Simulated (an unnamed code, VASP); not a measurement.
# InGaSbAs in two plane-wave programs

Aim: how closely do two programs agree when they are given the same cell, functional and k mesh? Of the first pair: The structure shown is the start of the unnamed-code relaxation below; VASP solves that cell, so the two are compared at the walk's first step.

Program: the unnamed code. Level of theory: plane waves, with VASP 6.6.1 beside it; LDA. Results are calculated unless marked as measured.

**1. The starting structure**

The cell holds 16 atoms: 4 In, 4 As, 4 Ga and 4 Sb. Its edges and angles: a = 4.268 Å, b = 4.268 Å, c = 24.488 Å, α = 90.0°, β = 90.0°, γ = 90.0°. It derives from InAs and GaSb. As first built, before any earlier steps moved the atoms or strained the cell (in the runner's words): kind superlattice; a InAs; b GaSb; planes_each 8; in_plane_lattice_ang 6.036. The structure's axis is c.

**2. The unnamed code: relaxation, LDA**

The unnamed code runs on its default PAW (the set named soft_2) files.

The two programs are compared at the cell with which this relaxation starts, whose forces are those of its first step.

input.yaml

```yaml
crystal:
  lattice:
    - [4.2680965312, 0.0, 0.0]
    - [0.0, 4.2680965312, 0.0]
    - [0.0, 0.0, 24.4884]
  atoms:
    - { symbol: In, position: [0.0, 0.0, 0.0] }
    - { symbol: As, position: [0.5, 0.0, 0.0616210124] }
    - { symbol: In, position: [0.5, 0.5, 0.1232420248] }
    - { symbol: As, position: [0.0, 0.5, 0.1848630372] }
    - { symbol: In, position: [0.0, 0.0, 0.2464840496] }
    - { symbol: As, position: [0.5, 0.0, 0.308105062] }
    - { symbol: In, position: [0.5, 0.5, 0.3697260744] }
    - { symbol: As, position: [0.0, 0.5, 0.4313470868] }
    - { symbol: Ga, position: [0.0, 0.0, 0.4929680992] }
    - { symbol: Sb, position: [0.5, 0.0, 0.5563470868] }
    - { symbol: Ga, position: [0.5, 0.5, 0.6197260744] }
    - { symbol: Sb, position: [0.0, 0.5, 0.683105062] }
    - { symbol: Ga, position: [0.0, 0.0, 0.7464840496] }
    - { symbol: Sb, position: [0.5, 0.0, 0.8098630372] }
    - { symbol: Ga, position: [0.5, 0.5, 0.8732420248] }
    - { symbol: Sb, position: [0.0, 0.5, 0.9366210124] }
kpoints:
  mp_grid: { grid: [6, 6, 1] }
scf:
  occupations: { method: fermi_dirac, width: 0.02 }
  n_extra_bands: 16
hamiltonian:
  xc: lda
  pseudopotentials: { kind: paw }
output:
  forces: true
relax:
  f_tol: 0.03
  max_steps: 40
  cell: { fix: [a, b, angles] }
```

The run is started by

```sh
> dft run input.yaml --threads 4 --pin off --max-ram 11264MiB --backend cpu --events-out ev --progress --plain --runs-dir out
```

Numbers of over 12 decimals in the logs are rounded to 6 here.

What it wrote:

```text
scf.n_extra_bands = 16 over 112 filled bands (N_el = 224.0): the run solves 128 bands
Engine: dft, x86_64-unknown-linux-gnu
Pseudopotentials: kind: paw
Pseudopotential: In, paw, valence charge 13, recommended cutoff 420 eV (normal), In.paw
Pseudopotential: As, paw, valence charge 15, recommended cutoff 420 eV (normal), As.paw
Pseudopotential: Ga, paw, valence charge 13, recommended cutoff 420 eV (normal), Ga.paw
Pseudopotential: Sb, paw, valence charge 15, recommended cutoff 420 eV (normal), Sb.paw
Functional definition: SPW92
  exchange = slater_x
  correlation = pw_c
Crystal: 16 atoms, lattice volume = 446.097 Å³
Basis set: ecut = 420 eV, 8665 PW (Γ)
Bands: 128, of which v1, the nominal top of the filled ones, is band 112 counted from 1 (111 counted from 0)
Symmetry: 4 space group operations
Space group: Pmm2 (ITA 25), of the structure as read, at distance tolerance 7.6e-5 Å
k-points: 16 of 36
Non-local potential: In, projectors of the file, l = 0: 2, l = 1: 2, l = 2: 2, l = 3: 2
Non-local potential: As, projectors of the file, l = 0: 2, l = 1: 2, l = 2: 3, l = 3: 1
Non-local potential: Ga, projectors of the file, l = 0: 2, l = 1: 2, l = 2: 3, l = 3: 1
Non-local potential: Sb, projectors of the file, l = 0: 2, l = 1: 2, l = 2: 2, l = 3: 2
PAW form: soft (Blöchl's): semilocal exchange-correlation on the pseudo side does not see the compensation charge
PAW frozen core: In, regenerated for the run's functional, and the local potential with it (the file was generated under x = pbe(κ = 0.804, μ = 0.219515), c = pbe(β = 0.066725))
PAW frozen core: As, regenerated for the run's functional, and the local potential with it (the file was generated under x = pbe(κ = 0.804, μ = 0.219515), c = pbe(β = 0.066725))
PAW frozen core: Ga, regenerated for the run's functional, and the local potential with it (the file was generated under x = pbe(κ = 0.804, μ = 0.219515), c = pbe(β = 0.066725))
PAW frozen core: Sb, regenerated for the run's functional, and the local potential with it (the file was generated under x = pbe(κ = 0.804, μ = 0.219515), c = pbe(β = 0.066725))
PAW one-centre angular grid: In, 590 points (default); XC on 64 Gauss nodes
PAW one-centre angular grid: As, 590 points (default); XC on 64 Gauss nodes
PAW one-centre angular grid: Ga, 590 points (default); XC on 64 Gauss nodes
PAW one-centre angular grid: Sb, 590 points (default); XC on 64 Gauss nodes
Initial density: superposition of atomic densities (neutral atoms: chi_scale 0, normalization atom), corrected by the library's trained network
Initial wavefunctions: pseudopotential atomic-orbital guess
Functional: x = slater, c = lda
SCF iter   1: F=—  HF=-81096.818264 eV  |F-HF|=—  |Δ(HF+E_count)|=         —  Δρ=6.62e-3  dr2=1.38e-1  ethr=1.77e-3  ⟨swp⟩=6.2  Hψ=8373  notcnv=0  defer=9
preconditioner: auto → LDOS  [metal: Δε(μ)=0.018 eV  Ē_g=13.125 eV  σ=0.020 eV  W_gap=0.22  n_scr=114 (ndim 8)  ℏωp=21.1 eV  f_vac=0.095  D(μ)=1.39/eV (n_scr^D=4)  β→1.0]
SCF iter   2: F=—  HF=-81096.803778 eV  |F-HF|=—  |Δ(HF+E_count)|=   1.45e-2  Δρ=3.50e-3  dr2=5.71e-2  ethr=6.14e-5  ⟨swp⟩=3.0  Hψ=4421  notcnv=0  defer=141
SCF iter   3: F=—  HF=-81096.776200 eV  |F-HF|=—  |Δ(HF+E_count)|=   2.76e-2  Δρ=6.19e-4  dr2=2.25e-3  ethr=2.55e-5  ⟨swp⟩=3.0  Hψ=3923  notcnv=0  defer=141
SCF iter   4: F=—  HF=-81096.775289 eV  |F-HF|=—  |Δ(HF+E_count)|=   9.10e-4  Δρ=1.82e-4  dr2=4.78e-4  ethr=1.00e-6  ⟨swp⟩=2.0  Hψ=3729  notcnv=0  defer=141
SCF iter   5: F=—  HF=-81096.775172 eV  |F-HF|=—  |Δ(HF+E_count)|=   1.17e-4  Δρ=2.54e-5  dr2=6.55e-6  ethr=2.13e-7  ⟨swp⟩=2.0  Hψ=3076  notcnv=0  defer=141
SCF iter   6: F=—  HF=-81096.775219 eV  |F-HF|=—  |Δ(HF+E_count)|=   4.64e-5  Δρ=9.98e-6  dr2=7.94e-7  ethr=2.92e-9  ⟨swp⟩=2.0  Hψ=3773  notcnv=0  defer=141
SCF iter   7: F=—  HF=-81096.775219 eV  |F-HF|=—  |Δ(HF+E_count)|=   8.12e-8  Δρ=3.44e-6  dr2=1.06e-7  ethr=4.46e-11  ⟨swp⟩=5.0  Hψ=7182  notcnv=0
SCF iter   8: F=-81096.775219 eV  HF=-81096.775219 eV  |F-HF|=9.40e-9  |Δ(HF+E_count)|=   1.47e-8  Δρ=1.35e-6  dr2=1.31e-8  ethr=4.46e-11  ⟨swp⟩=4.0  Hψ=6778  notcnv=0
SCF 1 converged in 8 iterations: F = -81096.775219 eV  dr2 = 1.31e-8
  greatest PAW one-centre occupation: 0.999 electrons in one spin orbital (limit 2), on the As atom at site 7 (counted from 0), in its partial waves of l = 2
relax step   1: F+E_penalty+E_count = -81096.77521867 eV  Δ(F+E_penalty+E_count) = +0.000e0 eV  max|allowed force component| = 1.365e0 eV/Å  Δτ_max = 0.0000 Å  P = -0.427 GPa  Ω = 446.097 Å³  fix = [a, b, alpha, beta, gamma]  reactions: a -0.355, b +0.082 GPa  (8 SCF iters, dr2 threshold 1.00e-7 eV, accepted)
[...]
relax step   3: F+E_penalty+E_count = -81097.03108193 eV  Δ(F+E_penalty+E_count) = -7.781e-2 eV  max|allowed force component| = 8.952e-2 eV/Å  Δτ_max = 0.1018 Å  P = +0.081 GPa  Ω = 439.941 Å³  energy of the carried Pulay correction = +1.110e-3 eV  fix = [a, b, alpha, beta, gamma]  reactions: a +0.326, b -0.095 GPa  (7 SCF iters, dr2 threshold 1.60e-6 eV, accepted)
[...]
relax step   4: F+E_penalty+E_count = -81097.03260363 eV  Δ(F+E_penalty+E_count) = -1.522e-3 eV  max|allowed force component| = 5.522e-3 eV/Å  Δτ_max = 0.0146 Å  P = +0.079 GPa  Ω = 439.957 Å³  energy of the carried Pulay correction = +1.107e-3 eV  fix = [a, b, alpha, beta, gamma]  reactions: a +0.269, b -0.041 GPa  (5 SCF iters, dr2 threshold 5.01e-7 eV, accepted)
[...]
relax step   5: F+E_penalty+E_count = -81097.03155698 eV  Δ(F+E_penalty+E_count) = +1.047e-3 eV  max|allowed force component| = 5.524e-3 eV/Å  Δτ_max = 0.0000 Å  P = +0.079 GPa  Ω = 439.957 Å³  fix = [a, b, alpha, beta, gamma]  reactions: a +0.270, b -0.041 GPa  stress off target by 9.96e-3 GPa on what of the cell is left free  SCF on the basis re-selected at this cell (its energy is not comparable with the rows above)  (6 SCF iters)
basis re-selected at this cell: Δ(F+E_penalty+E_count) = +1.047e-3 eV, ΔP = -0.000 GPa vs the last step (what re-selecting the basis moved, of the pressure what is left beyond the Pulay correction that the steps carried, after the strain that the cell walked since its last selection, with what the two solves' SCF thresholds leave and, on support functions, any second-order correction that the steps lacked; it is no measure of the basis error at this ecutwfc). The dense FFT grid was sized anew with the basis: this SCF ran on 30×30×162 points, the steps before it on 30×30×180, so part of this shift can come from that change (see relax.cell in the input reference). [rest of the remark cut]
SCF converged after 6 iterations
Free energy (F): -81097.031557 eV
Harris-Foulkes:  -81097.031557 eV  (|F-HF|=5.82e-11)
Internal energy: -81097.030446 eV  (E = F + TS)
E sigma→0 (E₀):  -81097.031001 eV
Entropy (-TS):   -0.001111 eV (-0.069 meV/atom)
Fermi energy:    7.904930 eV
--- Per-component energies (eV) ---
  E_band       = -2314.825467
  E_kinetic    = 2696.696413
  E_local      = -28804.957431  (includes V_loc(G=0)·N_el)
  E_nonlocal   = 1993.239641
  E_hartree    = 13550.030998
  E_xc         = -1998.556676
  E_vxc        = -1349.022041  (∫ρ·V_xc dr)
  E_paw        = -48438.729989  (= ΣΔE_a)
  E_vpaw       = -3950.843398  (= ΣTr[D̂ρ^β])
  E_aug_tail   = -0.000348  (compensation charges beyond the density's cutoff)
  E_ewald      = -20113.341332
  E_core_change = 18.588280  (= ΣΔE_core)
  E_smearing   = -0.001111  (= −TS)
  E_closure    = -0.000000  (closes the sum)
  Σ components = -81097.031557   (vs F -81097.031557, Δ=0.00e0)
--- Forces (eV/Å), atoms counted from 1 ---
  atom   1  In     0.00000000     0.00000000    -0.00328670
  atom   2  As     0.00000000     0.00000000     0.00189935
  atom   3  In     0.00000000     0.00000000    -0.00141590
  atom   4  As     0.00000000     0.00000000     0.00128757
  atom   5  In     0.00000000     0.00000000    -0.00395593
  atom   6  As     0.00000000     0.00000000    -0.00059637
  atom   7  In     0.00000000     0.00000000    -0.00014909
  atom   8  As     0.00000000     0.00000000     0.00207293
  atom   9  Ga     0.00000000     0.00000000    -0.00552406
  atom  10  Sb     0.00000000     0.00000000     0.00258038
  atom  11  Ga     0.00000000     0.00000000    -0.00166846
  atom  12  Sb     0.00000000     0.00000000     0.00398947
  atom  13  Ga     0.00000000     0.00000000    -0.00048311
  atom  14  Sb     0.00000000     0.00000000     0.00043095
  atom  15  Ga     0.00000000     0.00000000     0.00090145
  atom  16  Sb     0.00000000     0.00000000     0.00390935
  max |Σ_I F_I| component: 8.16e-6 eV/Å
--- Stress (GPa, compression-positive) ---
        0.269507       0.000000       0.000000
        0.000000      -0.041230       0.000000
        0.000000       0.000000       0.009961
  P = ⅓ Tr σ = 0.0794 GPa (0.794 kbar)
--- Relaxed structure (4 steps of the walk, 4 accepted, 1 SCFs on fresh bases) ---
  F+E_penalty+E_count = -81097.03155698 eV   max|allowed force component| = 5.524e-3 eV/Å   (the final SCF, on the basis selected at the relaxed cell)
  cell:  # Å, volume = 439.9575 Å³
    - [4.2680965312, 0.0, 0.0]
    - [0.0, 4.2680965312, 0.0]
    - [0.0, 0.0, 24.151396]
  atoms:
    - { symbol: In, position: [0.0, 0.0, 0.00179563] }
    - { symbol: As, position: [0.500000, 0.0, 0.063832] }
    - { symbol: In, position: [0.500000, 0.500000, 0.126450] }
    - { symbol: As, position: [0.0, 0.500000, 0.188520] }
    - { symbol: In, position: [0.0, 0.0, 0.250916] }
    - { symbol: As, position: [0.500000, 0.0, 0.313061] }
    - { symbol: In, position: [0.500000, 0.500000, 0.375268] }
    - { symbol: As, position: [0.0, 0.500000, 0.438016] }
    - { symbol: Ga, position: [0.0, 0.0, 0.491699] }
    - { symbol: Sb, position: [0.500000, 0.0, 0.554262] }
    - { symbol: Ga, position: [0.500000, 0.500000, 0.616721] }
    - { symbol: Sb, position: [0.0, 0.500000, 0.679359] }
    - { symbol: Ga, position: [0.0, 0.0, 0.742073] }
    - { symbol: Sb, position: [0.500000, 0.0, 0.804631] }
    - { symbol: Ga, position: [0.500000, 0.500000, 0.867580] }
    - { symbol: Sb, position: [0.0, 0.500000, 0.929561] }
```

Wall time 51 s (4 threads of Intel Xeon 6975P-C (Granite Rapids), shared host); peak memory 1.8 GiB.

Reading the cycles: dr2 is the Hartree energy of the density residual (eV), the measure of convergence; HF is the Harris–Foulkes estimate of the energy, which meets the free energy F at convergence.

(Part 1 of 2 ends here.)

[Lines on the potential files, build, host, timing and source positions are cut from VASP's logs without a mark.]

[Logs are printed without paths, hosts, clocks, repeated set-up lines and the standing remarks that a program may print on its own settings, such as how far it seeks lower states.]

[Hosts, paths, dates, database ids (printed as entryN), source tags and the programs' standing remarks are cut or masked in the printed files.]

[VASP runs that did not converge can be left out without a line of their own.]
